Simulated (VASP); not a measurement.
Level of theory: PBE GGA with D3 dispersion (Becke-Johnson damping), VASP's PBE PAW potentials (set 64) (plane waves; VASP 6.6.1).

VASP ran on this input.

KPOINTS:
```
Automatic mesh
0
Gamma
12 12 1
0 0 0
```

### POSCAR
```
WSe2 bilayer
1.0
  3.2212959984   0.0000000000   0.0000000000
 -1.6106479992   2.7897238392   0.0000000000
  0.0000000000   0.0000000000  25.7132342065
W Se
2 4
direct
  0.6666670000   0.3333330000   0.3746684031
  0.3333330000   0.6666670000   0.6253315969
  0.3333330000   0.6666670000   0.4402194821
  0.3333330000   0.6666670000   0.3091149725
  0.6666670000   0.3333330000   0.6908850275
  0.6666670000   0.3333330000   0.5597805179
```

**INCAR**
```
! general
SYSTEM  = WSe2 bilayer
PREC    = Accurate
ENCUT   = 400
LREAL   = .FALSE.
LASPH   = .TRUE.

! electronic loop
EDIFF   = 1E-6
NELM    = 100
ALGO    = Normal
LMAXMIX = 6

! smearing
ISMEAR  = 0
SIGMA   = 0.05

! functional
GGA     = PE
IVDW    = 12

! ions
IBRION  = 2
NSW     = 30
ISIF    = 2
EDIFFG  = -0.02

! output
LWAVE   = .FALSE.
LCHARG  = .FALSE.
```

POTCAR, in this order: W_sv Se (PBE.64 set). Program: vasp_std.

The run wrote:

**OSZICAR**
```
       N       E                     dE             d eps       ncg     rms          rms(c)
DAV:   1     0.425871090386E+03    0.42587E+03   -0.24827E+04  1458   0.120E+03
DAV:   2    -0.143740650420E+02   -0.44025E+03   -0.43123E+03  1509   0.329E+02
DAV:   3    -0.438028715425E+02   -0.29429E+02   -0.29203E+02  1430   0.827E+01
DAV:   4    -0.447440130459E+02   -0.94114E+00   -0.93801E+00  1567   0.151E+01
DAV:   5    -0.447671595777E+02   -0.23147E-01   -0.23133E-01  1464   0.244E+00    0.320E+01
DAV:   6    -0.433518301870E+02    0.14153E+01   -0.84884E+00  1366   0.168E+01    0.121E+01
DAV:   7    -0.431422119968E+02    0.20962E+00   -0.41374E+00  1352   0.835E+00    0.530E+00
DAV:   8    -0.429803490357E+02    0.16186E+00   -0.75744E-01  1584   0.483E+00    0.117E+00
DAV:   9    -0.429819402377E+02   -0.15912E-02   -0.72011E-02  1564   0.132E+00    0.903E-01
DAV:  10    -0.429788969065E+02    0.30433E-02   -0.22759E-02  1550   0.959E-01    0.149E-01
DAV:  11    -0.429786094286E+02    0.28748E-03   -0.22843E-03  1456   0.307E-01    0.158E-01
DAV:  12    -0.429785543082E+02    0.55120E-04   -0.16803E-04  1469   0.731E-02    0.750E-02
DAV:  13    -0.429785280215E+02    0.26287E-04   -0.23746E-04  1447   0.616E-02    0.207E-02
DAV:  14    -0.429786233492E+02   -0.95328E-04   -0.53670E-05  1304   0.287E-02    0.355E-02
DAV:  15    -0.429786843103E+02   -0.60961E-04   -0.15066E-05  1279   0.167E-02    0.138E-02
DAV:  16    -0.429787336856E+02   -0.49375E-04   -0.13559E-05  1321   0.165E-02    0.929E-03
DAV:  17    -0.429787586370E+02   -0.24951E-04   -0.25556E-06  1102   0.796E-03    0.369E-03
DAV:  18    -0.429787701358E+02   -0.11499E-04   -0.31281E-06  1097   0.374E-03    0.170E-03
DAV:  19    -0.429787968580E+02   -0.26722E-04   -0.11732E-06  1029   0.241E-03    0.194E-03
DAV:  20    -0.429788072682E+02   -0.10410E-04   -0.42511E-07   987   0.154E-03    0.169E-03
DAV:  21    -0.429788157963E+02   -0.85281E-05   -0.66533E-07  1022   0.227E-03    0.253E-04
DAV:  22    -0.429788179037E+02   -0.21073E-05   -0.12072E-07   947   0.863E-04    0.514E-04
DAV:  23    -0.429788183625E+02   -0.45879E-06   -0.34993E-08   862   0.509E-04
   1 F= -.45487075E+02 E0= -.45487075E+02  d E =-.454871E+02
       N       E                     dE             d eps       ncg     rms          rms(c)
DAV:   1    -0.429999801055E+02   -0.21162E-01   -0.18477E+00  1192   0.543E+00    0.115E+00
DAV:   2    -0.430072094092E+02   -0.72293E-02   -0.93402E-02  1353   0.120E+00    0.509E-01
DAV:   3    -0.430071067190E+02    0.10269E-03   -0.23735E-03  1508   0.256E-01    0.309E-01
DAV:   4    -0.430071451455E+02   -0.38427E-04   -0.19340E-03  1479   0.225E-01    0.118E-01
DAV:   5    -0.430070196191E+02    0.12553E-03   -0.64747E-04  1477   0.125E-01    0.159E-02
DAV:   6    -0.430070215564E+02   -0.19373E-05   -0.43585E-05  1260   0.277E-02    0.149E-02
DAV:   7    -0.430070213944E+02    0.16201E-06   -0.25846E-06  1177   0.793E-03
   2 F= -.45510229E+02 E0= -.45510229E+02  d E =-.231543E-01
       N       E                     dE             d eps       ncg     rms          rms(c)
DAV:   1    -0.430077497878E+02   -0.72823E-03   -0.24649E-02  1220   0.626E-01    0.136E-01
DAV:   2    -0.430078432755E+02   -0.93488E-04   -0.12431E-03  1402   0.139E-01    0.574E-02
DAV:   3    -0.430078394349E+02    0.38407E-05   -0.28336E-05  1333   0.278E-02    0.356E-02
DAV:   4    -0.430078376317E+02    0.18031E-05   -0.22500E-05  1514   0.245E-02    0.145E-02
DAV:   5    -0.430078366555E+02    0.97623E-06   -0.82246E-06  1261   0.143E-02
   3 F= -.45510462E+02 E0= -.45510462E+02  d E =-.233873E-01
```

OUTCAR:
```
------------------------ aborting loop because EDIFF is reached ----------------------------------------
 Edisp (eV)   -2.50263
  FORCE on cell =-STRESS in cart. coord.  units (eV):
  Direction    XX          YY          ZZ          XY          YZ          ZX
  --------------------------------------------------------------------------------------
  Total       3.44126     3.44126    -0.01724     0.00000     0.00000     0.00000
  in kB      23.86047    23.86047    -0.11951     0.00000     0.00000     0.00000
  external pressure =       15.87 kB  Pullay stress =        0.00 kB
  volume of cell :      231.07
      direct lattice vectors                 reciprocal lattice vectors
     3.221295998  0.000000000  0.000000000     0.310434061  0.179229210  0.000000000
    -1.610647999  2.789723839  0.000000000     0.000000000  0.358458420  0.000000000
     0.000000000  0.000000000 25.713234207     0.000000000  0.000000000  0.038890479
 POSITION                                       TOTAL-FORCE (eV/Angst)
 -----------------------------------------------------------------------------------
      1.61065      0.92991      9.63457         0.000000     -0.000000     -0.011006
     -0.00000      1.85982     16.07866        -0.000000      0.000000      0.011006
     -0.00000      1.85982     11.34492         0.000000      0.000000      0.001190
     -0.00000      1.85982      7.92324        -0.000000      0.000000      0.002325
      1.61065      0.92991     17.78999         0.000000     -0.000000     -0.002325
      1.61065      0.92991     14.36831        -0.000000     -0.000000     -0.001190
 -----------------------------------------------------------------------------------
    total drift:                                0.000000     -0.000000      0.000000
  FREE ENERGIE OF THE ION-ELECTRON SYSTEM (eV)
  ---------------------------------------------------
  free  energy   TOTEN  =       -45.5104618857 eV

  energy  without entropy=      -45.5104618857  energy(sigma->0) =      -45.51046189

 reached required accuracy - stopping structural energy minimisation
```
(Selected blocks of OUTCAR.)

### CONTCAR
```
WSe2 bilayer
   1.00000000000000
     3.2212959984000000    0.0000000000000000    0.0000000000000000
    -1.6106479992000000    2.7897238392000001    0.0000000000000000
     0.0000000000000000    0.0000000000000000   25.7132342065000010
  W               Se
     2     4
Direct
     0.6666669999999968    0.3333330000000032    0.3746931489712315
     0.3333330000000032    0.6666669999999968    0.6253068510287685
     0.3333330000000032    0.6666669999999968    0.4412094699440436
     0.3333330000000032    0.6666669999999968    0.3081386515646805
     0.6666669999999968    0.3333330000000032    0.6918613484353195
     0.6666669999999968    0.3333330000000032    0.5587905300559562
```

The cell holds a wide vacuum, so values per volume refer to the whole cell.

The cell is a sheet with vacuum, built from a generated structure.
